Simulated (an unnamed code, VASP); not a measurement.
# SnSe2: VASP beside the unnamed code, part 2 of 2

Aim: how closely do two programs agree when they are given the same cell, functional and k mesh? The cell is taken from a series of runs on this material, whose earlier steps may have relaxed, scaled, displaced or heated it; both programs get it as it stands.

VASP 6.6.1 and the unnamed code.

So far: Set-up; VASP: zone-centre phonons, PBE, pair 1.

## (3) the unnamed code: zone-centre phonons, PBE, pair 1

Level of this step: the unnamed code beside VASP: Kohn-Sham DFT, plane waves, PBE (unnamed code).

The unnamed code runs on its PAW soft_1 files.

The same cell, functional, mesh and smearing now go to the unnamed code, which takes its cutoff from its data sets.

input.yaml reads:

```yaml
crystal:
  lattice:
    - [3.794194891, 0.0, 0.0]
    - [-1.8970974455, 3.1872930877, 0.0]
    - [0.0, 0.0, 30.46]
  atoms:
    - { symbol: Sn, position: [0.3318468845, 0.663693769, 0.3282994091] }
    - { symbol: Se, position: [0.667409891, 0.3348197821, 0.3852160303] }
    - { symbol: Se, position: [0.667409891, 0.3348197821, 0.2713827879] }
  periodic: [true, true, false]
kpoints:
  mp_grid: { grid: [12, 12, 1] }
hamiltonian:
  xc: pbe
  pseudopotentials: { kind: paw, paw: { folder: soft_1 } }
scf:
  occupations: { method: gaussian, width: 0.1 }
output:
  eigenvalues: true
phonons:
  method: dfpt
```

Command:

```console
> dft run input.yaml --threads 4 --pin off --max-ram 16384MiB --backend cpu --events-out ev --progress --plain --runs-dir out
```

Numbers of over 12 decimals in the logs are rounded to 6 here.

What it wrote:

```text
Warning: crystal.symmetry: narrowed to the stabiliser of the run's FFT grids — unitary ops 4 → 2. A phonons.method: dfpt run fills in the rows of the dynamical matrix that it does not solve by its symmetry operations, which is exact only for operations that map its FFT grids onto themselves: filled in by any other, the frequencies could depend on the order in which like atoms are typed, or, by more than the grids' own error, on where the crystal sits among the grids' points. Excluded: 2 operations. The run can therefore solve more perturbations, solve them on more k-points, or both, and cost more. [rest of the remark cut]
Engine: dft, aarch64-unknown-linux-gnu
Pseudopotentials: kind: paw
Pseudopotential: Sn, paw, valence charge 14, recommended cutoff 420 eV (normal), soft_1/Sn.paw
Pseudopotential: Se, paw, valence charge 16, recommended cutoff 420 eV (normal), soft_1/Se.paw
Functional definition: PBE
  parameter kappa = 0.804
  parameter beta = 0.066725
  exchange = pbe_x(kappa = kappa, mu = beta*pi^2/3)
  correlation = pbe_c(beta = beta)
Crystal: 3 atoms, lattice volume = 368.359 Å³
Basis set: ecut = 420 eV, 7229 PW (Γ), exchange–correlation on 54×54×432 points (8 copies of the dense FFT grid, shifted against one another)
Bands: 28, of which v1, the nominal top of the filled ones, is band 23 counted from 1 (22 counted from 0)
Symmetry: 4 space group operations
k-points: 43 of 144 (irreducible under 2 space group operations, time reversal used)
Non-local potential: Sn, projectors of the file, l = 0: 2, l = 1: 2, l = 2: 2, l = 3: 1
Non-local potential: Se, projectors of the file, l = 0: 2, l = 1: 2, l = 2: 3, l = 3: 1
PAW form: soft (Blöchl's): semilocal exchange-correlation on the pseudo side does not see the compensation charge
PAW one-centre angular grid: Sn, 590 points (default); XC on 64 Gauss nodes
PAW one-centre angular grid: Se, 590 points (default); XC on 64 Gauss nodes
Initial density: superposition of atomic densities (neutral atoms: chi_scale 0, normalization atom)
Initial wavefunctions: pseudopotential atomic-orbital guess
Functional: x = pbe(κ = 0.804, μ = 0.219515), c = pbe(β = 0.066725)
iter 1 solved again at ethr=2.88e-3 eV; its pass at ethr=3.10e-3 eV (dr2=1.32e0 eV) is discarded
SCF iter   1: F=—  HF=-16963.043500 eV  |F-HF|=—  |Δ(HF+E_count)|=         —  Δρ=1.42e-2  dr2=1.34e0  ethr=2.88e-3  ⟨swp⟩=1.1  Hψ=9422  notcnv=0
preconditioner: auto → LDOS  [insulator: Δε(μ)=0.146 eV  Ē_g=9.661 eV  σ=0.100 eV  W_gap=0.70  n_scr=22 (ndim 8)  ℏωp=7.7 eV  f_vac=0.761  D(μ)=0.12/eV (n_scr^D=2)  ε∞_Penn≈1.6  β→1.0]
SCF iter   2: F=—  HF=-16963.073848 eV  |F-HF|=—  |Δ(HF+E_count)|=   3.03e-2  Δρ=1.12e-2  dr2=1.51e0  ethr=2.88e-3  ⟨swp⟩=4.7  Hψ=2756  notcnv=0  defer=1
SCF iter   3: F=—  HF=-16962.664166 eV  |F-HF|=—  |Δ(HF+E_count)|=   4.10e-1  Δρ=1.86e-3  dr2=1.79e-2  ethr=2.88e-3  ⟨swp⟩=4.1  Hψ=2500  notcnv=0  defer=27
SCF iter   4: F=—  HF=-16962.672723 eV  |F-HF|=—  |Δ(HF+E_count)|=   8.56e-3  Δρ=8.46e-4  dr2=4.90e-3  ethr=3.90e-5  ⟨swp⟩=3.7  Hψ=2805  notcnv=0  defer=27
SCF iter   5: F=—  HF=-16962.670481 eV  |F-HF|=—  |Δ(HF+E_count)|=   2.24e-3  Δρ=1.91e-4  dr2=1.02e-4  ethr=1.07e-5  ⟨swp⟩=3.7  Hψ=2842  notcnv=0  defer=27
SCF iter   6: F=—  HF=-16962.670583 eV  |F-HF|=—  |Δ(HF+E_count)|=   1.02e-4  Δρ=7.66e-5  dr2=2.01e-5  ethr=2.22e-7  ⟨swp⟩=3.0  Hψ=2442  notcnv=0  defer=27
SCF iter   7: F=—  HF=-16962.670573 eV  |F-HF|=—  |Δ(HF+E_count)|=   1.05e-5  Δρ=1.01e-5  dr2=3.63e-7  ethr=4.38e-8  ⟨swp⟩=3.9  Hψ=2917  notcnv=0  defer=27
SCF iter   8: F=—  HF=-16962.670614 eV  |F-HF|=—  |Δ(HF+E_count)|=   4.14e-5  Δρ=2.27e-6  dr2=2.72e-8  ethr=7.88e-10  ⟨swp⟩=3.0  Hψ=2421  notcnv=0  defer=27
SCF iter   9: F=—  HF=-16962.670614 eV  |F-HF|=—  |Δ(HF+E_count)|=   1.67e-8  Δρ=7.31e-7  dr2=1.68e-9  ethr=5.92e-11  ⟨swp⟩=3.0  Hψ=2534  notcnv=0  defer=27
SCF iter  10: F=—  HF=-16962.670614 eV  |F-HF|=—  |Δ(HF+E_count)|=   4.40e-9  Δρ=1.33e-7  dr2=6.05e-11  ethr=3.65e-12  ⟨swp⟩=3.1  Hψ=2735  notcnv=0  defer=27
SCF iter  11: F=-16962.670614 eV  HF=-16962.670614 eV  |F-HF|=1.71e-10  |Δ(HF+E_count)|=  8.55e-10  Δρ=3.61e-8  dr2=5.96e-12  ethr=1.00e-12  ⟨swp⟩=19.0  Hψ=8706  notcnv=0
SCF 1 converged in 11 iterations: F = -16962.670614 eV  dr2 = 5.96e-12
  greatest PAW one-centre occupation: 1.000 electrons in one spin orbital (limit 2), on the Se atom at site 1 (counted from 0), in its partial waves of l = 2
DFPT response loops at Γ: preconditioner auto → none (partly filled bands, converged f_vac=0.764); β = 0.50; Broyden in place of MSR1
SCF converged after 11 iterations
Free energy (F): -16962.670614 eV
Harris-Foulkes:  -16962.670614 eV  (|F-HF|=1.71e-10)
Internal energy: -16962.666439 eV  (E = F + TS)
E sigma→0 (E₀):  -16962.668527 eV
Entropy (-TS):   -0.004175 eV (-1.392 meV/atom)
Fermi energy:    -5.521510 eV
--- Per-component energies (eV) ---
  E_band       = -1502.335440
  E_kinetic    = 388.991468
  E_local      = -99196.544198  (includes V_loc(G=0)·N_el)
  E_nonlocal   = -563.596783
  E_hartree    = 49415.496768
  E_xc         = -294.767789
  E_vxc        = -259.350952  (∫ρ·V_xc dr)
  E_paw        = -8631.506987  (= ΣΔE_a)
  E_vpaw       = -702.828141  (= ΣTr[D̂ρ^β])
  E_aug_tail   = -0.000447  (compensation charges beyond the density's cutoff)
  E_ewald      = 41919.261528
  E_smearing   = -0.004175  (= −TS)
  E_closure    = -0.000000  (closes the sum)
  Σ components = -16962.670614   (vs F -16962.670614, Δ=0.00e0)
--- Band table (eV; the first three rows and the last of 43) ---
  k-point 0: bands = [... 19 lower, -6.3939, -6.2009, -5.5936, -5.4424, -4.9470, -1.8712 (-1.8712°), -1.4490 (-1.4490°), -1.1827, ... 1 higher]
  k-point 1: bands = [... 19 lower, -6.8892, -6.5495, -5.8859, -5.6604, -4.4856, -1.5772 (-1.5772°), -1.4609 (-1.4609°), -1.2899, ... 1 higher]
  k-point 2: bands = [... 19 lower, -7.5017, -6.9218, -6.6444, -5.8332, -4.1930, -2.1493, -0.9755 (-0.9755°), -0.8244, ... 1 higher]
  k-point 42: bands = [... 19 lower, -9.2428, -9.1099, -7.3993, -6.1867, -4.6072, -2.7769, -0.4127, 0.0587, ... 1 higher]
  ° read free of the cell's end (the report's vacuum.weakly_bound_levels)
--- Phonons (Γ-DFPT): 9 representative perturbations + reference, on 43 of 144 k-points (Σ response iterations 33) ---
  ASR residual: 1.422e-4 → 0.000e0 eV/Å²; symmetrization residual: 2.846e-5 eV/Å²
  The last average, over the group as it would stand without the narrowing to the FFT grids, took up to 1.064e-5 eV/Å² of the zone centre's force constants
  ASR residual per site (eV/Å²): 1.42e-4 3.04e-5 1.74e-5
  Γ frequencies (cm⁻¹): -79.79 -75.68 0.00 0.00 0.00 132.65 136.71 197.06 231.17
  non-analytic LO–TO correction: not included (Born effective charges unavailable; polar crystals: no LO–TO splitting at Γ)
```

Run time: 2.3 min. Hardware: 4 threads of Arm Neoverse V1, shared host; peak memory 1.8 GiB.

Reading the cycles: dr2 is the Hartree energy of the density residual (eV), the measure of convergence; HF is the Harris–Foulkes estimate of the energy, which meets the free energy F at convergence.

## (4) Differences

Known differences besides the potentials themselves: the unnamed code cuts the interaction across the vacuum, VASP repeats the sheet without a dipole correction; the data sets hold 46 valence electrons in the unnamed code (on its PAW soft_1 files) and 26 in VASP; the cutoff is 420 eV in the unnamed code and 500 eV in VASP. Total energies have different zeros and are not compared.

The two programs side by side:

| quantity | unnamed code | VASP | difference |
| --- | --- | --- | --- |
| optical mode 1 (imaginary, printed as negative) (cm⁻¹) | -79.8 | -80.0 | +0.3 |
| optical mode 2 (imaginary, printed as negative) (cm⁻¹) | -75.7 | -75.9 | +0.2 |
| optical mode 3 (cm⁻¹) | 132.7 | 133.5 | -0.67 % |
| optical mode 4 (cm⁻¹) | 136.7 | 137.2 | -0.36 % |
| optical mode 5 (cm⁻¹) | 197.1 | 197.4 | -0.20 % |
| optical mode 6 (cm⁻¹) | 231.2 | 231.6 | -0.17 % |

Modes are paired by rising frequency, not by their patterns, so a pair may set unlike modes beside each other; they are those without the splitting of longitudinal modes. Where the cell holds vacuum, a pressure given here is an average over it and none of the material.

## (5) VASP: zone-centre phonons, PBE, pair 2

Second derivatives magnify differences that forces hide, and they need a tight electronic threshold.

INCAR reads:

```
SYSTEM = SnSe2
PREC = Accurate
ENCUT = 500
EDIFF = 1E-08
NELM = 120
ISMEAR = 0
SIGMA = 0.1
LREAL = .FALSE.
ALGO = Normal
GGA = PE
NBANDS = 19
LORBIT = 11
LWAVE = .FALSE.
LCHARG = .FALSE.
ISIF = 2
IBRION = 8
LASPH = .TRUE.
GGA_COMPAT = .FALSE.
NELMDL = -8
KPAR = 2
```

POSCAR reads:

```
SnSe2
1.0
    3.7562529421      0.0000000000      0.0000000000
   -1.8781264710      3.2530104709      0.0000000000
    0.0000000000      0.0000000000     30.4600000000
Sn Se
1 2
Direct
    0.3333333333      0.6666666667      0.3282994091
    0.6666666666      0.3333333334      0.3851009237
    0.6666666666      0.3333333334      0.2714978946
```

KPOINTS reads:

```
Automatic mesh
0
Gamma
12 12 1
0 0 0
```

PAW data sets: Sn_d and Se (PBE family, release 64).

Command:

```console
> mpirun -np 2 vasp_std
```

What it wrote:

```text
[... set-up lines as in an earlier step ...]
 entering main loop
       N       E                     dE             d eps       ncg     rms          rms(c)
DAV:   1     0.173325948757E+03    0.17333E+03   -0.10172E+04   874   0.990E+02
DAV:   2     0.922081579467E+01   -0.16411E+03   -0.15965E+03   989   0.215E+02
DAV:   3    -0.108434473032E+02   -0.20064E+02   -0.19853E+02   907   0.860E+01
DAV:   4    -0.114246903879E+02   -0.58124E+00   -0.58022E+00   972   0.181E+01
[...]
DAV:  26    -0.110695274849E+02   -0.10881E-06    0.87834E-10   762   0.992E-05    0.542E-05
DAV:  27    -0.110695275434E+02   -0.58491E-07    0.12214E-09   677   0.657E-05    0.501E-05
DAV:  28    -0.110695275522E+02   -0.88521E-08    0.17186E-09   676   0.335E-05
   1 F= -.11069528E+02 E0= -.11067579E+02  d E =-.389726E-02
 Linear response reoptimize wavefunctions to high precision
DAV:   1    -0.110695275562E+02   -0.39199E-08    0.17601E-09   720   0.240E-05
DAV:   2    -0.110695275561E+02    0.12733E-10    0.17738E-09   528   0.991E-06
[...]
RMM:   8    -0.785124399268E-01   -0.22274E-05   -0.21474E-07  5954   0.505E-04    0.926E-05
RMM:   9    -0.785122964228E-01    0.14350E-06    0.23530E-07  6007   0.183E-04    0.167E-05
RMM:  10    -0.785123023955E-01   -0.59726E-08    0.81735E-09  6453   0.558E-05    0.958E-06
 first order change of Fermi-energy  -0.22491E-04
 force on displaced ion       2 direction 1 :  -0.155   0.000  -0.001
 Linear response progress:
  Degree of freedom:   4/  4
       N       E                     dE             d eps       ncg     rms          rms(c)
RMM:   1    -0.117920948303E+00   -0.11792E+00    0.58096E-02  1568   0.146E+00
RMM:   2    -0.115415296620E+00    0.25057E-02   -0.32504E-03  1309   0.282E-01    0.977E-02
RMM:   3    -0.115236254980E+00    0.17904E-03   -0.30824E-04  1408   0.952E-02    0.484E-02
RMM:   4    -0.115184172677E+00    0.52082E-04   -0.76605E-05  1402   0.428E-02    0.286E-02
[...]
RMM:  16    -0.115209708149E+00   -0.26063E-07    0.91558E-08  1474   0.282E-05    0.349E-06
RMM:  17    -0.115209734033E+00   -0.25884E-07   -0.61502E-09  1461   0.262E-05    0.288E-06
RMM:  18    -0.115209732668E+00    0.13649E-08   -0.26554E-08  1438   0.174E-05    0.137E-06
 first order change of Fermi-energy   0.26629E+00
 force on displaced ion       2 direction 3 :   0.000   0.000  -9.115
 Linear response finished
```

Hardware: 2 MPI ranks of Intel Xeon 6975P-C (Granite Rapids), shared host.

Parts of OUTCAR (step 5):

```text
  Total        0.7422922      0.7422922      0.0431308      0.0000000      0.0000000      0.0000000
  in kB        3.1953269      3.1953269      0.1856642      0.0000000      0.0000000      0.0000000
  external PRESSURE =       2.1921060 kB  Pullay stress =       0.0000000 kB

 POSITION                                       TOTAL-FORCE (eV/Angst)
 -----------------------------------------------------------------------------------
     -0.00000      2.16867     10.00000        -0.000000     -0.000000     -0.000000
      1.87813      1.08434     11.73017        -0.000000      0.000000      0.016218
      1.87813      1.08434      8.26983         0.000000      0.000000     -0.016218
 -----------------------------------------------------------------------------------
    total drift:                                0.000001     -0.000000      0.000083

[... 2 further parts left out ...]
```

## (6) the unnamed code: zone-centre phonons, PBE, pair 2

The same cell, functional, mesh and smearing now go to the unnamed code, which takes its cutoff from its data sets.

The cell is taken from a series of runs on this material, whose earlier steps may have relaxed, scaled, displaced or heated it; both programs get it as it stands.

input.yaml, the sections that differ from step 3:

```yaml
crystal:
  lattice:
    - [3.7562529421, 0.0, 0.0]
    - [-1.878126471, 3.2530104709, 0.0]
    - [0.0, 0.0, 30.46]
  atoms:
    - { symbol: Sn, position: [0.3333333333, 0.6666666667, 0.3282994091] }
    - { symbol: Se, position: [0.6666666667, 0.3333333333, 0.3851009236] }
    - { symbol: Se, position: [0.6666666667, 0.3333333333, 0.2714978945] }
  periodic: [true, true, false]
# kpoints, hamiltonian, scf, output, phonons: as in step 3
```

Command:

```console
> dft run input.yaml --threads 4 --pin off --max-ram 16384MiB --backend cpu --events-out ev --progress --plain --runs-dir out
```

What it wrote:

```text
[...]
Crystal: 3 atoms, lattice volume = 372.195 Å³
Basis set: ecut = 420 eV, 7325 PW (Γ), exchange–correlation on 54×54×432 points (8 copies of the dense FFT grid, shifted against one another)
Bands: 28, of which v1, the nominal top of the filled ones, is band 23 counted from 1 (22 counted from 0)
Symmetry: 12 space group operations
[...]
k-point 42: bands = [... 19 lower, -9.2550, -9.0842, -7.3861, -6.1574, -4.6716, -2.8003, -0.6034, -0.0892, ... 1 higher]
  ° read free of the cell's end (the report's vacuum.weakly_bound_levels)
[...]
ASR residual: 1.111e-4 → 0.000e0 eV/Å²; symmetrization residual: 2.558e-5 eV/Å²
[...]
ASR residual per site (eV/Å²): 1.11e-4 2.65e-5 5.32e-5
  Γ frequencies (cm⁻¹): -80.91 -80.91 0.00 0.00 0.00 133.46 133.46 198.38 232.51
[...]
[key lines of the parts left out:]
SCF converged after 10 iterations
Free energy (F): -16962.688660 eV
Fermi energy:    -5.561260 eV
```

The job ended after 1.7 min (4 threads of Arm Neoverse V1, shared host; peak memory 1.8 GiB).

## (7) Differences

What differs besides the data sets and the points named for the pairs above, as far as they apply: the data sets hold 46 valence electrons in the unnamed code (on its PAW soft_1 files) and 26 in VASP. Total energies have different zeros and are not compared.

The two programs side by side:

| quantity | unnamed code | VASP | difference |
| --- | --- | --- | --- |
| optical mode 1 to 2 (imaginary, printed as negative) (cm⁻¹) | -80.9 | -81.2 | +0.3 |
| optical mode 3 to 4 (cm⁻¹) | 133.5 | 134.3 | -0.59 % |
| optical mode 5 (cm⁻¹) | 198.4 | 198.7 | -0.19 % |
| optical mode 6 (cm⁻¹) | 232.5 | 233.0 | -0.23 % |

Modes are paired by rising frequency, not by their patterns, so a pair may set unlike modes beside each other; they are those without the splitting of longitudinal modes. Where the cell holds vacuum, a pressure given here is an average over it and none of the material.

## (8) Outcome

```
r.m.s. difference of the optical zone-centre modes, each program's sorted by frequency (zone-centre phonons, PBE, pair 1) : 0.49 cm⁻¹
difference in optical mode 3 (zone-centre phonons, PBE, pair 1)                                                           : -0.7 %
r.m.s. difference of the optical zone-centre modes, each program's sorted by frequency (zone-centre phonons, PBE, pair 2) : 0.56 cm⁻¹
difference in optical mode 3 to 4 (zone-centre phonons, PBE, pair 2)                                                      : -0.6 %
```

In words: The r.m.s. difference of the optical zone-centre modes, each program's sorted by frequency is 0.49 cm⁻¹ (zone-centre phonons, PBE, pair 1). The data sets hold unlike numbers of valence electrons (46 in the unnamed code and 26 in VASP), so part of the differences may come from the potentials. Among the rows given in per cent, the largest difference of the zone-centre phonons, PBE, pair 1 pair is in optical mode 3, -0.7 %. Among the rows given in per cent, the largest difference of the zone-centre phonons, PBE, pair 2 pair is in optical mode 3 to 4, -0.6 %. Such differences can come from data sets, numerical settings and the points named under the comparisons, not from the functional's error against experiment.

[Lines on the potential files, build, host, timing and source positions are cut from VASP's logs without a mark.]

[Logs are printed without paths, hosts, clocks, repeated set-up lines and the standing remarks that a program may print on its own settings, such as how far it seeks lower states.]

[Hosts, paths, dates, database ids (printed as entryN), source tags and the programs' standing remarks are cut or masked in the printed files.]

[VASP runs that did not converge can be left out without a line of their own.]
